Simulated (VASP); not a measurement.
# Li (Im-3m) in VASP: further runs

The runs below take Li through single point, with LDA.

All numbers are computed with VASP 6.6.1; they aren't measurements. Logs are shortened: lines on timing, memory, paths and dates and some standing lists are left out, and cuts for length are marked.

## Step 1: The crystal as given

The structure is cubic, space group Im-3m (No. 229). The conventional cell has a = 3.363 Å, b = 3.363 Å, c = 3.363 Å, α = 90.00°, β = 90.00°, γ = 90.00°. Around Li (site symmetry m-3m) lie 8 Li at 2.91 Å.

## Step 2: Single point, LDA

The input, INCAR:

```
SYSTEM = Li
  PREC = Accurate
  ENCUT = 520
  EDIFF = 1E-6
  ISMEAR = 1
  SIGMA = 1.0
  LREAL = .False.
  LASPH = .True.
  NELM = 100
  ALGO = Normal
  ISIF = 2
  LWAVE = .False.
  LCHARG = .True.
  LELF = .True.
  LVHAR = .True.
  NBANDS = 8
```

The input, KPOINTS:

```
Automatic mesh
0
Gamma
  13 13 13
  0 0 0
```

The input, POSCAR:

```
Li
1.0
   -1.6816320888      1.6816320888      1.6816320888
    1.6816320888     -1.6816320888      1.6816320888
    1.6816320888      1.6816320888     -1.6816320888
Li
1
Direct
    0.0000000000      0.0000000000      0.0000000000
```

Potentials or basis: VASP PAW LDA potentials, release 64 (Li_sv).

Command:

```bash
> cat potpaw_LDA.64/Li_sv/POTCAR > POTCAR
> mpirun -np 1 vasp_std > vasp.out
```

OUTCAR:

```text
SYSTEM = Li
   PREC = Accurate
   ENCUT = 520
   EDIFF = 1E-6
   ISMEAR = 1
   LREAL = .False.
   LASPH = .True.
   NELM = 100
   ISIF = 2

 ion  position               nearest neighbor table
   1  0.000  0.000  0.000-

  LATTYP: Found a body centered cubic cell.
 ALAT       =     3.3632641776

  Lattice vectors:

 A1 = (  -1.6816320888,   1.6816320888,   1.6816320888)
 A2 = (   1.6816320888,  -1.6816320888,   1.6816320888)
 A3 = (   1.6816320888,   1.6816320888,  -1.6816320888)

Analysis of symmetry for initial positions (statically):
=====================================================================
 Subroutine PRICEL returns:
 Original cell was already a primitive cell.

 Routine SETGRP: Setting up the symmetry group for a
 body centered cubic supercell.

 Subroutine GETGRP returns: Found 48 space group operations
 (whereof 48 operations were pure point group operations)
 out of a pool of 48 trial point group operations.

The static configuration has the point symmetry O_h .

Analysis of symmetry for dynamics (positions and initial velocities):
=====================================================================
 Subroutine PRICEL returns:
 Original cell was already a primitive cell.

 Routine SETGRP: Setting up the symmetry group for a
 body centered cubic supercell.

 Subroutine GETGRP returns: Found 48 space group operations
 (whereof 48 operations were pure point group operations)
 out of a pool of 48 trial point group operations.

The dynamic configuration has the point symmetry O_h .

 Subroutine INISYM returns: Found 48 space group operations
 (whereof 48 operations are pure point group operations),
 and found     1 'primitive' translations

----------------------------------------------------------------------------------------

                                     Primitive cell

  volume of cell :      19.0219

  direct lattice vectors                    reciprocal lattice vectors
    -1.681632089  1.681632089  1.681632089     0.000000000  0.297330197  0.297330197
     1.681632089 -1.681632089  1.681632089     0.297330197  0.000000000  0.297330197
     1.681632089  1.681632089 -1.681632089     0.297330197  0.297330197  0.000000000

  length of vectors
     2.912672217  2.912672217  2.912672217     0.420488397  0.420488397  0.420488397

  position of ions in fractional coordinates (direct lattice)
     0.000000000  0.000000000  0.000000000

  ion indices of the primitive-cell ions
   primitive index   ion index
                 1           1

----------------------------------------------------------------------------------------

 KPOINTS: Automatic mesh

Automatic generation of k-mesh.
 Grid dimensions read from file:
 generate k-points for:   13   13   13

 Generating k-lattice:

  Cartesian coordinates                     Fractional coordinates (reciprocal lattice)
     0.000000000  0.022871554  0.022871554     0.076923077  0.000000000  0.000000000
     0.022871554  0.000000000  0.022871554     0.000000000  0.076923077  0.000000000
     0.022871554  0.022871554  0.000000000     0.000000000  0.000000000  0.076923077

  Length of vectors
     0.032345261  0.032345261  0.032345261

  Shift w.r.t. Gamma in fractional coordinates (k-lattice)
     0.000000000  0.000000000  0.000000000

 Subroutine IBZKPT returns following result:
 ===========================================

 Found     84 irreducible k-points:

 Following reciprocal coordinates:
            Coordinates               Weight
  0.000000  0.000000  0.000000      1.000000
  0.076923  0.000000  0.000000     12.000000
  0.153846  0.000000  0.000000     12.000000
  0.230769  0.000000  0.000000     12.000000
  0.307692  0.000000  0.000000     12.000000
  0.384615  0.000000  0.000000     12.000000
[... 16 lines left out ...]
  0.153846  0.076923  0.076923     24.000000
  0.230769  0.076923  0.076923     24.000000
 [... further k-points ...]
   k-points           NKPTS =     84   k-points in BZ     NKDIM =     84   number of bands    NBANDS=      8
   number of dos      NEDOS =    301   number of ions     NIONS =      1
   total plane-waves  NPLWV =  13824
   dimension x,y,z NGX =    24 NGY =   24 NGZ =   24
   dimension x,y,z NGXF=    48 NGYF=   48 NGZF=   48
   ions per type =               1
   NGX,Y,Z   is equivalent  to a cutoff of  13.70, 13.70, 13.70 a.u.
   NGXF,Y,Z  is equivalent  to a cutoff of  27.40, 27.40, 27.40 a.u.
 SYSTEM =  Li
   PREC   = accura    normal or accurate (medium, high low for compatibility)
   ISTART =      0    job   : 0-new  1-cont  2-samecut
   ICHARG =      2    charge: 1-file 2-atom 10-const
   ISPIN  =      1    spin polarized calculation?
   LNONCOLLINEAR =      F non collinear calculations
   LSORBIT =      F    spin-orbit coupling
   LASPH  =      T    aspherical Exc in radial PAW
   ENCUT  =  520.0 eV  38.22 Ry    6.18 a.u.   5.42  5.42  5.42*2*pi/ulx,y,z
   NELM   =    100;   NELMIN=  2; NELMDL= -5     # of ELM steps
   EDIFF  = 0.1E-05   stopping-criterion for ELM
   LREAL  =      F    real-space projection
   EDIFFG = 0.1E-04   stopping-criterion for IOM
   NSW    =      0    number of steps for IOM
   IBRION =     -1    ionic relax: 0-MD 1-quasi-New 2-CG
   NFREE  =      0    steps in history (QN), initial steepest desc. (CG)
   ISIF   =      2    stress and relaxation
   ISYM   =      2    0-nonsym 1-usesym 2-fastsym
   POTIM  = 0.5000    time-step for ionic-motion
   TEBEG  =    0.0;   TEEND  =   0.0 temperature during run
   PSTRESS=    0.0 pullay stress
   NELECT =       3.0000    total number of electrons
   NUPDOWN=      -1.0000    fix difference up-down
   EMIN   =  10.00;   EMAX   =-10.00  energy-range for DOS
   EFERMI =   0.00;   METHOD = LEGACY
   ISMEAR =     1;   SIGMA  =   1.00  broadening in eV -4-tet -1-fermi 0-gaus
   EFERMI_NEDOS =   21; number of points for ismear=-14 and -15
   IALGO  =     38    algorithm
   IMIX   =      4    mixing-type and parameters
     AMIX     =   0.40;   BMIX     =  1.00
     AMIX_MAG =   1.60;   BMIX_MAG =  1.00
  volume/ion in A,a.u.               =      19.02       128.37
  Fermi-wavevector in a.u.,A,eV,Ry     =   0.884500  1.671462 10.644374  0.782339
  Thomas-Fermi vector in A             =   2.005408
   LORBIT       =      0    0 simple, 1 ext, 2 COOP (PROOUT), +10 PAW based schemes
   GGA     = CA    functional components
   LHFCALC =     F    Hartree Fock is set to
   AEXX    =    0.0000 exact exchange contribution
   IVDW    =     0    specifies the selected vdW correction
   LEPSILON=     F    determine dielectric tensor
   LRPA    =     F    only Hartree local field effects (RPA)
 non-spin polarized calculation
 Methfessel and Paxton  Order N= 1 SIGMA  =   1.00
  energy-cutoff  :      520.00
  volume of cell :       19.02
 maximum number of plane-waves:       533
 NGX is ok and might be reduce to    24
   NGX = 11   NGY = 11   NGZ = 11

 number of electron       3.0000006 magnetization

 Free energy of the ion-electron system (eV)
  ---------------------------------------------------
  ext. energy  EPLUGINS =         0.00000000
  ---------------------------------------------------
  free energy    TOTEN  =        -2.04976841 eV

  energy without entropy =       -2.03111413  energy(sigma->0) =       -2.04355032

 E-fermi :   0.7730     XC(G=0):  -7.3063

 val. band max:        0.7018098916   @ k =  -0.3077   0.4615   0.0769
 cond. band min:       0.8093213095   @ k =  -0.3846   0.4615   0.0769
 fundamental gap:      0.1075114178
 Fermi energy:         0.7730477909

 k-point     1 :       0.0000    0.0000    0.0000
  band No.  band energies     occupation
      1     -44.7433      2.00000
      2      -2.7875      2.00001
      3      15.7936     -0.00000
      4      15.7936     -0.00000
      5      15.7936     -0.00000
      6      20.9541      0.00000
      7      20.9541      0.00000
      8      20.9541      0.00000

 k-point     2 :       0.0769    0.0000    0.0000
  band No.  band energies     occupation
      1     -44.7417      2.00000
      2      -2.6753      2.00001
      3      15.0417     -0.00000
      4      15.2460     -0.00000
      5      15.6005     -0.00000
      6      19.4502     -0.00000
      7      19.6669     -0.00000
      8      21.1222      0.00000

 k-point     3 :       0.1538    0.0000    0.0000
  band No.  band energies     occupation
      1     -44.7372      2.00000
      2      -2.3379      2.00010
      3      12.9610     -0.00000
      4      14.1823     -0.00000
      5      15.0738     -0.00000
      6      18.1542     -0.00000
      7      18.4372     -0.00000
      8      20.8006      0.00000

 k-point     4 :       0.2308    0.0000    0.0000
  band No.  band energies     occupation
      1     -44.7310      2.00000
      2      -1.7758      2.00186
      3      10.4474     -0.00000
      4      13.1500     -0.00000
      5      14.3921     -0.00000
      6      16.9158     -0.00000
      7      18.1965     -0.00000
      8      21.1202      0.00000

 k-point     5 :       0.3077    0.0000    0.0000
  band No.  band energies     occupation
      1     -44.7244      2.00000
      2      -0.9974      2.03118
      3       8.0555     -0.00000
      4      12.3224     -0.00000
      5      13.7557     -0.00000
      6      15.9813     -0.00000
      7      18.2885     -0.00000
      8      21.9109      0.00000
[... 177 lines left out ...]
 k-point    22 :       0.0769    0.0769    0.0769
  band No.  band energies     occupation
      1     -44.7346      2.00000
      2      -2.1131      2.00035
      3      13.0128     -0.00000
      4      13.0128     -0.00000
      5      13.1640     -0.00000
      6      18.8379     -0.00000
      7      18.8379     -0.00000
      8      22.4246      0.00000

 k-point    23 :       0.1538    0.0769    0.0769
  band No.  band energies     occupation
      1     -44.7290      2.00000
      2      -1.5499      2.00492
      3      10.5113     -0.00000
      4      11.9761     -0.00000
      5      12.3281     -0.00000
      6      18.9344     -0.00000
      7      19.1535     -0.00000
      8      22.2897      0.00000

 k-point    24 :       0.2308    0.0769    0.0769
  band No.  band energies     occupation
      1     -44.7230      2.00000
      2      -0.7658      2.05178
      3       8.1189     -0.00000
      4      11.1447     -0.00000
      5      11.6707     -0.00000
      6      18.7351     -0.00000
      7      19.4208     -0.00000
      8      22.6144      0.00000

 [... further k-points ...]
[... 5 lines left out ...]
  --------------------------------------------------------------------------------------
  -------------------------------------------------------------------------------------
  Total       -0.0146652     -0.0146652     -0.0146652      0.0000000     -0.0000000      0.0000000
  in kB       -1.2352257     -1.2352257     -1.2352257      0.0000000     -0.0000000      0.0000000
  external PRESSURE =      -1.2352257 kB  Pullay stress =       0.0000000 kB

 VOLUME and BASIS-vectors are now :
 -----------------------------------------------------------------------------
  energy-cutoff  :      520.00
  volume of cell :       19.02
      direct lattice vectors                 reciprocal lattice vectors
    -1.681632089  1.681632089  1.681632089     0.000000000  0.297330197  0.297330197
     1.681632089 -1.681632089  1.681632089     0.297330197  0.000000000  0.297330197
     1.681632089  1.681632089 -1.681632089     0.297330197  0.297330197  0.000000000

 POSITION                                       TOTAL-FORCE (eV/Angst)
 -----------------------------------------------------------------------------------
      0.00000      0.00000      0.00000         0.000000     -0.000000      0.000000
 -----------------------------------------------------------------------------------
    total drift:                                0.000000      0.000000     -0.000000

  FREE ENERGIE OF THE ION-ELECTRON SYSTEM (eV)
  ---------------------------------------------------
  free  energy   TOTEN  =        -2.0497684079 eV

  energy  without entropy=       -2.0311141303  energy(sigma->0) =       -2.04355032
```

Run time: 6.9 s. Hardware: 1 thread of Intel Xeon Platinum 8259CL at 2.50GHz (Skylake/Cascade Lake), shared host; peak memory 0.12 GiB.

What came out:

- Free energy: -2.0498 eV
- Band gap on the k mesh: none (metal or under the smearing width)

Caveat: the cutoff is under 1.25 times the usual one of these potentials, so pressure, stress and relaxed cells hold a basis-set (Pulay) error.

[end of part 1 of 2]
